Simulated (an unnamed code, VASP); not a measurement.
# WS2 (armchair WS2 ribbon N=7 bare edges) in two plane-wave programs, part 3 of 3

One calculation is typed for both programs; each brings its own data sets. How far apart do they land? Of the first pair: The structure shown is the start of the unnamed-code relaxation below; VASP solves that cell, so the two are compared at the walk's first step.

VASP 6.6.1 and the unnamed code.

So far. Step 4 (Comparison): The forces differ by 32 meV/Å r.m.s., which is 4.6 % of the r.m.s. force of 0.698 eV/Å (both taken over all components). Moments aren't recorded for both runs of this pair, so they may hold unlike magnetic states. Step 6 (unnamed code: relaxation, PBE): This is the run of step 2 again, met here at its other cell.

## Step 7: VASP: single point, PBE, cell relaxed in part, pair 2

Level of this step: PBE, zero-moment start; plane waves and PAW (W, S) (VASP).

The same cell, functional, mesh and smearing now go to VASP, with its own data sets.

File INCAR:

```
SYSTEM = WS2
PREC = Accurate
ENCUT = 600
EDIFF = 1E-06
NELM = 200
ISMEAR = -1
SIGMA = 0.05
LREAL = .FALSE.
ALGO = Normal
GGA = PE
NBANDS = 94
ISPIN = 2
MAGMOM = -0 0 0 -0 0 -0 0 0 0 -0 -0 -0 -0 0 0 -0 -0 0 0 -0 -0
LASPH = .TRUE.
LMAXMIX = 4
LORBIT = 11
LWAVE = .FALSE.
LCHARG = .FALSE.
ISIF = 2
GGA_COMPAT = .FALSE.
KPAR = 4
```

File POSCAR:

```
WS2
1.0
   16.5400000000      0.0000000000      0.0000000000
    0.0000000000     10.1400000000      0.0000000000
    0.0000000000      0.0000000000      5.4664745615
W S
7 14
Direct
    0.2266182901      0.5000000000      0.0309611285
    0.4028357249      0.5000000000      0.9926955246
    0.5971642751      0.5000000000      0.9926955246
    0.7733817099      0.5000000000      0.0309611285
    0.3012838481      0.5000000000      0.5102376085
    0.5000000000      0.5000000000      0.5017449576
    0.6987161519      0.5000000000      0.5102376085
    0.2045753367      0.6567885662      0.3234808033
    0.2045753367      0.3432114338      0.3234808033
    0.4015066427      0.6518441185      0.3342882745
    0.4015066427      0.3481558815      0.3342882745
    0.5984933573      0.6518441185      0.3342882745
    0.5984933573      0.3481558815      0.3342882745
    0.7954246633      0.6567885662      0.3234808033
    0.7954246633      0.3432114338      0.3234808033
    0.3085555315      0.6615806480      0.8244594095
    0.3085555315      0.3384193520      0.8244594095
    0.5000000000      0.6557756046      0.8341096162
    0.5000000000      0.3442243954      0.8341096162
    0.6914444685      0.6615806480      0.8244594095
    0.6914444685      0.3384193520      0.8244594095
```

File KPOINTS:

```
Automatic mesh
0
Gamma
1 1 15
0 0 0
```

Potentials, in the order of the species: W and S (PBE family, release 64).

On the command line:

```console
$ mpirun -np 4 vasp_std
```

The log of the run:

```text
[banner, memory and clock lines left out]
running    4 mpi-ranks, on    1 nodes
[...]
[... a notice as in an earlier step ...]

 LDA part: xc-table for (Slater+PW92), standard interpolation
 POSCAR, INCAR and KPOINTS ok, starting setup
[...]
entering main loop
       N       E                     dE             d eps       ncg     rms          rms(c)
DAV:   1     0.886279333791E+03    0.88628E+03   -0.50063E+04  3008   0.119E+03
DAV:   2    -0.398246884277E+02   -0.92610E+03   -0.86824E+03  4320   0.230E+02
DAV:   3    -0.166431583676E+03   -0.12661E+03   -0.12471E+03  3672   0.883E+01
DAV:   4    -0.170543241684E+03   -0.41117E+01   -0.40778E+01  4072   0.177E+01
[...]
DAV:  23    -0.157655548610E+03   -0.23142E-05   -0.19661E-07  2154   0.106E-03    0.305E-03
DAV:  24    -0.157655554128E+03   -0.55188E-05   -0.87738E-07  2546   0.163E-03    0.183E-03
DAV:  25    -0.157655554824E+03   -0.69515E-06   -0.16440E-07  2696   0.808E-04
   1 F= -.15765555E+03 E0= -.15765168E+03  d E =-.774194E-02  mag=    -0.0000
```

From OUTCAR (step 7):

```text
  Total       -1.5377139     -0.9789401     -1.6500817      0.0000000      0.0000000      0.0000000
  in kB       -2.6872330     -1.7107476     -2.8836014      0.0000000      0.0000000      0.0000000
  external PRESSURE =      -2.4271940 kB  Pullay stress =       0.0000000 kB

 POSITION                                       TOTAL-FORCE (eV/Angst)
 -----------------------------------------------------------------------------------
      3.74827      5.07000      0.16925         0.097691     -0.000000      0.021538
      6.66290      5.07000      5.42654        -0.020264     -0.000000     -0.015509
      9.87710      5.07000      5.42654         0.020264     -0.000000     -0.015509
     12.79173      5.07000      0.16925        -0.097691     -0.000000      0.021538
      4.98323      5.07000      2.78920         0.014503     -0.000000     -0.009383
      8.27000      5.07000      2.74278         0.000000     -0.000000      0.014991
     11.55677      5.07000      2.78920        -0.014503     -0.000000     -0.009383
      3.38368      6.65984      1.76830         0.027228     -0.033511     -0.004029
      3.38368      3.48016      1.76830         0.027228      0.033511     -0.004029
      6.64092      6.60970      1.82738        -0.007316     -0.066429     -0.000089
      6.64092      3.53030      1.82738        -0.007316      0.066429     -0.000089
      9.89908      6.60970      1.82738         0.007316     -0.066429     -0.000089
      9.89908      3.53030      1.82738         0.007316      0.066429     -0.000089
     13.15632      6.65984      1.76830        -0.027228     -0.033511     -0.004029
[...]
-----------------------------------------------------------------------------------
    total drift:                               -0.000000      0.000000     -0.000217

  FREE ENERGIE OF THE ION-ELECTRON SYSTEM (eV)
  ---------------------------------------------------
  free  energy   TOTEN  =      -157.6555548235 eV

  energy  without entropy=     -157.6478128801  energy(sigma->0) =     -157.65168385

 magnetization (x)
# of ion       s       p       d       tot
------------------------------------------
    1        0.000  -0.000   0.000   0.000
    2        0.000   0.000   0.000   0.000
    3        0.000   0.000   0.000   0.000
    4        0.000  -0.000   0.000   0.000
    5       -0.000  -0.000  -0.000  -0.000
    6       -0.000  -0.000  -0.000  -0.000
    7       -0.000  -0.000  -0.000  -0.000
    8        0.000   0.000   0.000   0.000
    9        0.000   0.000   0.000   0.000
   10       -0.000   0.000   0.000   0.000
   11       -0.000   0.000   0.000   0.000
   12       -0.000   0.000   0.000   0.000
   13       -0.000   0.000   0.000   0.000
[...]
--------------------------------------------------
tot          0.000   0.000   0.000   0.000

[... 1 part as in an earlier step ...]

[... 2 further parts left out ...]
[key lines of the parts left out:]
E-fermi :  -0.4555
```

## Step 8: Side by side

What differs besides the data sets and the points named for the pairs above, as far as they apply: the data sets hold 182 valence electrons in the unnamed code (on its default PAW (the set named soft_2) files) and 126 in VASP; the cutoff is 420 eV in the unnamed code and 600 eV in VASP; the unnamed code's pressure holds a Pulay correction, VASP's none. Total energies have different zeros and are not compared.

Compared:

```tsv
quantity	unnamed code	VASP	difference
pressure (GPa)	0.01	-0.24	+0.26
```

Forces on 7 of the 21 atoms, those with the largest forces and the largest differences (eV/Å; atoms numbered as in POSCAR):

```tsv
atom	unnamed code x, y, z	VASP x, y, z
W1	-0.002, 0.000, 0.000	0.098, 0.000, 0.022
W4	0.002, 0.000, 0.000	-0.098, 0.000, 0.022
S10	0.001, 0.001, 0.001	-0.007, -0.066, 0.000
S11	0.001, -0.001, 0.001	-0.007, 0.066, 0.000
S12	-0.001, 0.001, 0.001	0.007, -0.066, 0.000
S13	-0.001, -0.001, 0.001	0.007, 0.066, 0.000
S19	0.000, -0.001, -0.001	0.000, 0.062, -0.002
```

The forces differ by 33 meV/Å r.m.s., where the r.m.s. force is 0.001 eV/Å in the unnamed code and 0.032 eV/Å in VASP: the atoms lie near their places of rest in the unnamed code, so a percentage would say little (all taken over all components).

## Step 9: What came out

```
r.m.s. force difference (single point, PBE, start cell, pair 1)           : 4.6 % of the r.m.s. force
r.m.s. force difference (single point, PBE, cell relaxed in part, pair 2) : 33 meV/Å
```

The r.m.s. force difference is 33 meV/Å (single point, PBE, cell relaxed in part, pair 2), beyond the 12 meV/Å picked in this series as the mark of a large difference. The data sets hold unlike numbers of valence electrons (182 in the unnamed code and 126 in VASP), so part of the differences may come from the potentials. Single point, PBE, start cell, pair 1, VASP with the data sets W_sv and S and a cutoff of 400 eV: r.m.s. force difference goes from 32 to 2.8 meV/Å. What causes the difference of the single point, PBE, cell relaxed in part, pair 2 pair stays open here. How closely two codes agree says nothing of how well the functional describes the real material.

[Lines on the potential files, build, host, timing and source positions are cut from VASP's logs without a mark.]

[Logs are printed without paths, hosts, clocks, repeated set-up lines and the standing remarks that a program may print on its own settings, such as how far it seeks lower states.]

[Hosts, paths, dates, database ids (printed as entryN), source tags and the programs' standing remarks are cut or masked in the printed files.]

[VASP runs that did not converge can be left out without a line of their own.]
